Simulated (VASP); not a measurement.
Method: PBE GGA, VASP's PBE PAW potentials (set 64) (plane waves; VASP).

A VASP calculation is set up with these files.

**INCAR**
```
SYSTEM = NaI(110) slab
PREC = Normal
ENCUT = 400
EDIFF = 1E-5
NELM = 100
ALGO = Normal
LREAL = .FALSE.
LASPH = .TRUE.
ISMEAR = 0
SIGMA = 0.05
GGA = PE
LMAXMIX = 4
LWAVE = .TRUE.
LCHARG = .FALSE.
NELMIN = 4
LDIPOL = .TRUE.
IDIPOL = 3
DIPOL = 0.5 0.5 0.5
IBRION = 2
ISIF = 2
NSW = 50
EDIFFG = -0.03
```

KPOINTS:
```
Automatic
0
G
5 3 1
0 0 0
```

**POSCAR**
```
NaI(110) slab
1
    4.6131967683    -0.0000000000    -0.0000000000
   -0.0000000000     6.5240452564     0.0000000000
    0.0000000000     0.0000000000    24.3516916582
Na I
4 4
Direct
  0.0000000000   0.0000000000   0.3579200000
  0.5000000000   0.5000000000   0.4526400000
  0.0000000000   0.0000000000   0.5473600000
  0.5000000000   0.5000000000   0.6420800000
  0.5000000000   0.0000000000   0.4526400000
  0.0000000000   0.5000000000   0.3579200000
  0.5000000000   0.0000000000   0.6420800000
  0.0000000000   0.5000000000   0.5473600000
```

POTCAR, in this order: Na_pv I (PBE.64 set). Program: vasp_std.

What VASP printed:

**OSZICAR**
```
...
DAV:   4    -0.208111505629E+02    0.24601E-03   -0.22512E-03   424   0.274E-01    0.182E-01
DAV:   5    -0.208115158378E+02   -0.36527E-03   -0.25084E-03   448   0.304E-01    0.525E-02
DAV:   6    -0.208116715905E+02   -0.15575E-03   -0.44233E-04   475   0.824E-02    0.408E-02
DAV:   7    -0.208119161521E+02   -0.24456E-03   -0.92334E-05   376   0.653E-02    0.362E-02
DAV:   8    -0.208121373706E+02   -0.22122E-03   -0.74599E-05   330   0.357E-02    0.285E-02
DAV:   9    -0.208123989808E+02   -0.26161E-03   -0.81526E-05   319   0.315E-02    0.153E-02
DAV:  10    -0.208124634371E+02   -0.64456E-04   -0.88252E-06   333   0.138E-02    0.131E-02
DAV:  11    -0.208125148537E+02   -0.51417E-04   -0.46140E-06   291   0.787E-03    0.940E-03
DAV:  12    -0.208125897858E+02   -0.74932E-04   -0.15491E-05   356   0.936E-03    0.378E-03
DAV:  13    -0.208125932332E+02   -0.34474E-05   -0.31201E-07   334   0.326E-03
   4 F= -.20812593E+02 E0= -.20812593E+02  d E =-.827499E-01
       N       E                     dE             d eps       ncg     rms          rms(c)
DAV:   1    -0.208115798053E+02    0.10100E-02   -0.70271E-01   402   0.381E+00    0.863E-02
DAV:   2    -0.208127968533E+02   -0.12170E-02   -0.12707E-02   483   0.621E-01    0.288E-02
DAV:   3    -0.208128209968E+02   -0.24143E-04   -0.41815E-04   525   0.117E-01    0.260E-02
DAV:   4    -0.208128127990E+02    0.81978E-05   -0.12586E-05   348   0.204E-02
   5 F= -.20812813E+02 E0= -.20812813E+02  d E =-.829695E-01
       N       E                     dE             d eps       ncg     rms          rms(c)
DAV:   1    -0.208121429813E+02    0.67802E-03   -0.59553E+00   425   0.115E+01    0.191E-01
DAV:   2    -0.208223186225E+02   -0.10176E-01   -0.10382E-01   440   0.185E+00    0.751E-02
DAV:   3    -0.208225873719E+02   -0.26875E-03   -0.29345E-03   517   0.330E-01    0.678E-02
DAV:   4    -0.208225905156E+02   -0.31437E-05   -0.12210E-04   436   0.688E-02    0.423E-02
DAV:   5    -0.208226086147E+02   -0.18099E-04   -0.46633E-05   388   0.458E-02    0.134E-02
DAV:   6    -0.208226210808E+02   -0.12466E-04   -0.16641E-05   334   0.195E-02    0.772E-03
DAV:   7    -0.208226305175E+02   -0.94367E-05   -0.36886E-06   282   0.158E-02
   6 F= -.20822631E+02 E0= -.20822631E+02  d E =-.981772E-02
       N       E                     dE             d eps       ncg     rms          rms(c)
DAV:   1    -0.207218353452E+02    0.10079E+00   -0.54739E+01   433   0.369E+01    0.611E-01
DAV:   2    -0.208408764518E+02   -0.11904E+00   -0.12141E+00   409   0.612E+00    0.229E-01
DAV:   3    -0.208445461674E+02   -0.36697E-02   -0.39290E-02   501   0.126E+00    0.214E-01
DAV:   4    -0.208444895957E+02    0.56572E-04   -0.16166E-03   483   0.270E-01    0.143E-01
DAV:   5    -0.208444909525E+02   -0.13568E-05   -0.49975E-04   459   0.190E-01    0.704E-02
DAV:   6    -0.208445686360E+02   -0.77683E-04   -0.25864E-04   490   0.103E-01    0.313E-02
DAV:   7    -0.208445970925E+02   -0.28457E-04   -0.53061E-05   427   0.536E-02    0.196E-02
DAV:   8    -0.208446207287E+02   -0.23636E-04   -0.13277E-05   315   0.272E-02    0.151E-02
DAV:   9    -0.208446354226E+02   -0.14694E-04   -0.37637E-06   288   0.147E-02    0.703E-03
DAV:  10    -0.208446517002E+02   -0.16278E-04   -0.35619E-06   305   0.888E-03    0.260E-03
DAV:  11    -0.208446544496E+02   -0.27494E-05   -0.61268E-07   329   0.543E-03
   7 F= -.20844654E+02 E0= -.20844654E+02  d E =-.318417E-01
       N       E                     dE             d eps       ncg     rms          rms(c)
DAV:   1    -0.201767494290E+02    0.66790E+00   -0.23868E+02   442   0.890E+01    0.138E+00
DAV:   2    -0.208294388654E+02   -0.65269E+00   -0.66093E+00   442   0.148E+01    0.524E-01
DAV:   3    -0.208428084895E+02   -0.13370E-01   -0.14027E-01   555   0.223E+00    0.477E-01
DAV:   4    -0.208424994202E+02    0.30907E-03   -0.22953E-03   483   0.362E-01    0.325E-01
DAV:   5    -0.208427114090E+02   -0.21199E-03   -0.12587E-03   441   0.286E-01    0.166E-01
DAV:   6    -0.208430196409E+02   -0.30823E-03   -0.13048E-03   459   0.224E-01    0.614E-02
DAV:   7    -0.208431049257E+02   -0.85285E-04   -0.32464E-04   433   0.112E-01    0.471E-02
DAV:   8    -0.208431474200E+02   -0.42494E-04   -0.47719E-05   363   0.317E-02    0.374E-02
DAV:   9    -0.208431886188E+02   -0.41199E-04   -0.20246E-05   295   0.371E-02    0.130E-02
DAV:  10    -0.208432173069E+02   -0.28688E-04   -0.17125E-05   320   0.285E-02    0.127E-02
DAV:  11    -0.208432234226E+02   -0.61158E-05   -0.55104E-06   322   0.133E-02
   8 F= -.20843223E+02 E0= -.20843223E+02  d E =-.304106E-01
       N       E                     dE             d eps       ncg     rms          rms(c)
DAV:   1    -0.206961022650E+02    0.14712E+00   -0.67278E+01   402   0.421E+01    0.723E-01
DAV:   2    -0.208477446364E+02   -0.15164E+00   -0.15568E+00   448   0.684E+00    0.270E-01
DAV:   3    -0.208516202482E+02   -0.38756E-02   -0.44959E-02   477   0.131E+00    0.247E-01
DAV:   4    -0.208514235093E+02    0.19674E-03   -0.23209E-03   493   0.324E-01    0.159E-01
DAV:   5    -0.208512766101E+02    0.14690E-03   -0.65869E-04   451   0.211E-01    0.646E-02
DAV:   6    -0.208512920410E+02   -0.15431E-04   -0.24259E-04   467   0.896E-02    0.290E-02
DAV:   7    -0.208512954188E+02   -0.33778E-05   -0.57618E-05   458   0.638E-02
   9 F= -.20851295E+02 E0= -.20851295E+02  d E =-.384826E-01
       N       E                     dE             d eps       ncg     rms          rms(c)
DAV:   1    -0.208394392036E+02    0.11853E-01   -0.80942E+00   399   0.134E+01    0.624E-01
DAV:   2    -0.208603296295E+02   -0.20890E-01   -0.22282E-01   440   0.250E+00    0.229E-01
DAV:   3    -0.208603097486E+02    0.19881E-04   -0.52884E-03   481   0.468E-01    0.204E-01
DAV:   4    -0.208600941835E+02    0.21557E-03   -0.45962E-04   473   0.118E-01    0.131E-01
DAV:   5    -0.208599453831E+02    0.14880E-03   -0.41475E-04   465   0.921E-02    0.349E-02
DAV:   6    -0.208599640256E+02   -0.18643E-04   -0.81246E-05   402   0.356E-02    0.192E-02
DAV:   7    -0.208599841617E+02   -0.20136E-04   -0.49212E-06   282   0.128E-02    0.201E-02
DAV:   8    -0.208600331850E+02   -0.49023E-04   -0.88213E-06   294   0.116E-02    0.103E-02
DAV:   9    -0.208600644714E+02   -0.31286E-04   -0.36263E-06   322   0.690E-03    0.393E-03
DAV:  10    -0.208601062209E+02   -0.41750E-04   -0.60836E-06   313   0.697E-03    0.367E-03
DAV:  11    -0.208601176193E+02   -0.11398E-04   -0.10999E-06   323   0.436E-03    0.290E-03
DAV:  12    -0.208601268944E+02   -0.92751E-05   -0.68287E-07   313   0.268E-03
  10 F= -.20860127E+02 E0= -.20860127E+02  d E =-.883148E-02
       N       E                     dE             d eps       ncg     rms          rms(c)
DAV:   1    -0.208211919132E+02    0.38926E-01   -0.16616E+01   397   0.193E+01    0.913E-01
DAV:   2    -0.208655881984E+02   -0.44396E-01   -0.47324E-01   424   0.363E+00    0.331E-01
DAV:   3    -0.208656547922E+02   -0.66594E-04   -0.11727E-02   490   0.702E-01    0.292E-01
DAV:   4    -0.208652756504E+02    0.37914E-03   -0.97342E-04   483   0.177E-01    0.188E-01
DAV:   5    -0.208650837856E+02    0.19186E-03   -0.81693E-04   472   0.132E-01    0.554E-02
DAV:   6    -0.208651443216E+02   -0.60536E-04   -0.16486E-04   353   0.506E-02    0.245E-02
DAV:   7    -0.208651916537E+02   -0.47332E-04   -0.13047E-05   291   0.194E-02    0.275E-02
DAV:   8    -0.208652799994E+02   -0.88346E-04   -0.18670E-05   326   0.184E-02    0.151E-02
DAV:   9    -0.208653361011E+02   -0.56102E-04   -0.70519E-06   330   0.941E-03    0.586E-03
DAV:  10    -0.208654150935E+02   -0.78992E-04   -0.17304E-05   337   0.109E-02    0.560E-03
DAV:  11    -0.208654317247E+02   -0.16631E-04   -0.18586E-06   330   0.574E-03    0.391E-03
DAV:  12    -0.208654431391E+02   -0.11414E-04   -0.96245E-07   304   0.314E-03    0.236E-03
DAV:  13    -0.208654520824E+02   -0.89433E-05   -0.77321E-07   320   0.250E-03
  11 F= -.20865452E+02 E0= -.20865452E+02  d E =-.141567E-01
```

**OUTCAR**
```
------------------------ aborting loop because EDIFF is reached ----------------------------------------
  FORCE on cell =-STRESS in cart. coord.  units (eV):
  Direction    XX          YY          ZZ          XY          YZ          ZX
  --------------------------------------------------------------------------------------
  Total        1.0754141     -2.6734688     -0.1721189      0.0000000      0.0000000      0.0000000
  in kB        2.3509220     -5.8443688     -0.3762626      0.0000000      0.0000000      0.0000000
  external PRESSURE =      -1.2899032 kB  Pullay stress =       0.0000000 kB
  volume of cell :      732.91
      direct lattice vectors                 reciprocal lattice vectors
     4.613196768  0.000000000  0.000000000     0.216769423  0.000000000  0.000000000
     0.000000000  6.524045256  0.000000000     0.000000000  0.153279133  0.000000000
     0.000000000  0.000000000 24.351691658     0.000000000  0.000000000  0.041064909
 POSITION                                       TOTAL-FORCE (eV/Angst)
 -----------------------------------------------------------------------------------
      0.00000      0.00000      9.03459         0.000000      0.000000      0.000523
      2.30660      3.26202     10.77979         0.000000      0.000000     -0.023117
      0.00000      0.00000     13.57190         0.000000      0.000000      0.023117
      2.30660      3.26202     15.31710         0.000000      0.000000     -0.000523
      2.30660      0.00000     11.09231         0.000000      0.000000      0.002142
      0.00000      3.26202      8.62606         0.000000      0.000000      0.000724
      2.30660      0.00000     15.72563         0.000000      0.000000     -0.000724
      0.00000      3.26202     13.25938         0.000000      0.000000     -0.002142
 -----------------------------------------------------------------------------------
    total drift:                                0.000000      0.000000      0.000000
  FREE ENERGIE OF THE ION-ELECTRON SYSTEM (eV)
  ---------------------------------------------------
  free  energy   TOTEN  =       -20.8654520824 eV

  energy  without entropy=      -20.8654520824  energy(sigma->0) =      -20.86545208

 reached required accuracy - stopping structural energy minimisation
```
(Selected blocks of OUTCAR.)

File CONTCAR:
```
NaI(110) slab
   1.00000000000000
     4.6131967682999999    0.0000000000000000    0.0000000000000000
     0.0000000000000000    6.5240452564000000    0.0000000000000000
     0.0000000000000000    0.0000000000000000   24.3516916582000000
  Na              I
     4     4
Direct
     0.0000000000000000    0.0000000000000000    0.3710046204467434
     0.5000000000000000    0.5000000000000000    0.4426712210344839
     0.0000000000000000    0.0000000000000000    0.5573287789655160
     0.5000000000000000    0.5000000000000000    0.6289953795532565
     0.5000000000000000    0.0000000000000000    0.4555047600570971
     0.0000000000000000    0.5000000000000000    0.3542284445423604
     0.5000000000000000    0.0000000000000000    0.6457715554576398
     0.0000000000000000    0.5000000000000000    0.5444952399429029
```

The cell is a thin slab with vacuum, built from NaI (rock salt): (110) face.
